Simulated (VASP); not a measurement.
Input for VASP

### KPOINTS
```
Automatic mesh
0
Gamma
4 4 2
0 0 0
```

File POSCAR:
```
Os
1
    2.6310293100    -4.5570757998     0.0000000000
    2.6310293100     4.5570757998     0.0000000000
    0.0000000000     0.0000000000     8.3267740800
Os
2
Direct
  0.3333330000   0.6666670000   0.2500000000
  0.6666670000   0.3333330000   0.7500000000
```

**INCAR**
```
SYSTEM = Os
PREC = Accurate
ENCUT = 400
EDIFF = 1E-6
NELM = 100
ALGO = Normal
LREAL = .FALSE.
LASPH = .TRUE.
ISMEAR = 1
SIGMA = 0.1
GGA = PE
LMAXMIX = 6
LWAVE = .FALSE.
LCHARG = .FALSE.
ISIF = 2
```

POTCAR, in this order: Os (PBE.64 set). Program: vasp_std.

Output

File standard output:
```
 POSCAR found type information on POSCAR Os
 POSCAR found :  1 types and       2 ions
 Reading from existing POTCAR
 Reading from existing POTCAR
 LDA part: xc-table for (Slater+PW92), standard interpolation
 POSCAR, INCAR and KPOINTS ok, starting setup
 WAVECAR not read
 entering main loop
       N       E                     dE             d eps       ncg     rms          rms(c)
DAV:   1     0.594061064396E+02    0.59406E+02   -0.42921E+03   192   0.797E+02
DAV:   2     0.326660883121E+01   -0.56139E+02   -0.53235E+02   364   0.150E+02
DAV:   3    -0.210253939796E+01   -0.53691E+01   -0.50321E+01   248   0.470E+01
DAV:   4    -0.240922900750E+01   -0.30669E+00   -0.21536E+00   272   0.101E+01
DAV:   5    -0.246287655591E+01   -0.53648E-01   -0.43394E-01   224   0.359E+00    0.439E+00
DAV:   6    -0.192730046563E+01    0.53558E+00   -0.45529E+00   260   0.108E+01    0.292E+00
DAV:   7    -0.186972649521E+01    0.57574E-01   -0.28102E-01   248   0.354E+00    0.135E+00
DAV:   8    -0.186969617087E+01    0.30324E-04   -0.51655E-02   268   0.661E-01    0.116E+00
DAV:   9    -0.186938254654E+01    0.31362E-03   -0.86138E-03   192   0.480E-01    0.231E-01
DAV:  10    -0.187035310941E+01   -0.97056E-03   -0.19554E-03   220   0.301E-01    0.426E-02
DAV:  11    -0.187089397418E+01   -0.54086E-03   -0.70854E-04   192   0.160E-01    0.271E-02
DAV:  12    -0.187093714743E+01   -0.43173E-04   -0.16294E-04   252   0.654E-02    0.209E-02
DAV:  13    -0.187093510539E+01    0.20420E-05   -0.42162E-05   208   0.442E-02    0.501E-03
DAV:  14    -0.187093543185E+01   -0.32646E-06   -0.22487E-06   120   0.109E-02

 -----------------------------------------------------------------------------
|                                                                             |
|           W    W    AA    RRRRR   N    N  II  N    N   GGGG   !!!           |
|           W    W   A  A   R    R  NN   N  II  NN   N  G    G  !!!           |
|           W    W  A    A  R    R  N N  N  II  N N  N  G       !!!           |
|           W WW W  AAAAAA  RRRRR   N  N N  II  N  N N  G  GGG   !            |
|           WW  WW  A    A  R   R   N   NN  II  N   NN  G    G                |
|           W    W  A    A  R    R  N    N  II  N    N   GGGG   !!!           |
|                                                                             |
|     Your highest band is occupied at some k-points! Unless you are          |
|     performing a calculation for an insulator or semiconductor, without     |
|     unoccupied bands, you have included TOO FEW BANDS!! Please increase     |
|     the parameter NBANDS in file INCAR to ensure that the highest band      |
|     is unoccupied at all k-points. It is always recommended to include      |
|     a few unoccupied bands to accelerate the convergence of                 |
|     molecular-dynamics runs (even for insulators or semiconductors),        |
|     since the presence of unoccupied bands improves wavefunction            |
|     prediction and helps to suppress 'band-crossings'.                      |
|                                                                             |
 -----------------------------------------------------------------------------

   1 F= -.18709354E+01 E0= -.18555123E+01  d E =-.462694E-01
```

### OUTCAR
```
------------------------ aborting loop because EDIFF is reached ----------------------------------------
  FORCE on cell =-STRESS in cart. coord.  units (eV):
  Direction    XX          YY          ZZ          XY          YZ          ZX
  --------------------------------------------------------------------------------------
  Total       -3.0588750     -3.0588741     -3.4504693     -0.0000000      0.0000000      0.0000000
  in kB      -24.5444664    -24.5444595    -27.6866263     -0.0000000      0.0000000      0.0000000
  external PRESSURE =     -25.5918507 kB  Pullay stress =       0.0000000 kB
  volume of cell :      199.67
      direct lattice vectors                 reciprocal lattice vectors
     2.631029310 -4.557075800  0.000000000     0.190039692 -0.109719483  0.000000000
     2.631029310  4.557075800  0.000000000     0.190039692  0.109719483  0.000000000
     0.000000000  0.000000000  8.326774080     0.000000000  0.000000000  0.120094528
 POSITION                                       TOTAL-FORCE (eV/Angst)
 -----------------------------------------------------------------------------------
      2.63103      1.51903      2.08169        -0.000000      0.000000      0.000000
      2.63103     -1.51903      6.24508         0.000000     -0.000000      0.000000
 -----------------------------------------------------------------------------------
    total drift:                               -0.000000      0.000239     -0.000023
  FREE ENERGIE OF THE ION-ELECTRON SYSTEM (eV)
  ---------------------------------------------------
  free  energy   TOTEN  =        -1.8709354319 eV

  energy  without entropy=       -1.8246660725  energy(sigma->0) =       -1.85551231
```
(Selected blocks of OUTCAR.)

From input and log, find the fault in this run and mend it.

The cause: the lattice was typed in bohr, and VASP reads ångström. The run ends without an error. Against the sound run, the energy per atom (σ→0) rises by 10.291 eV/atom; the pressure rises by 10.81 GPa; the volume goes up by 570 %. Both runs are without spin polarisation, which the nearly isolated, open-shell atoms of the stretched cell would need, so the rise in energy is overstated. To mend it, correct POSCAR, correct KPOINTS.
POSCAR:
```
Os
1
    1.3923000000    -2.4115340000     0.0000000000
    1.3923000000     2.4115340000     0.0000000000
    0.0000000000     0.0000000000     4.4064000000
Os
2
Direct
  0.3333330000   0.6666670000   0.2500000000
  0.6666670000   0.3333330000   0.7500000000
```
File KPOINTS:
```
Automatic mesh
0
Gamma
11 11 6
0 0 0
```
The mended run (PBE GGA, plane waves, VASP's PBE PAW potentials (set 64)) converges, and its OSZICAR ends with
```
   1 F= -.22436806E+02 E0= -.22437619E+02  d E =0.243932E-02
```

The compound is Os in the hcp structure. The cell was not relaxed at this level. The warning that the highest band is occupied came only in the faulty run, with its stretched cell; the mended run gives no such warning.
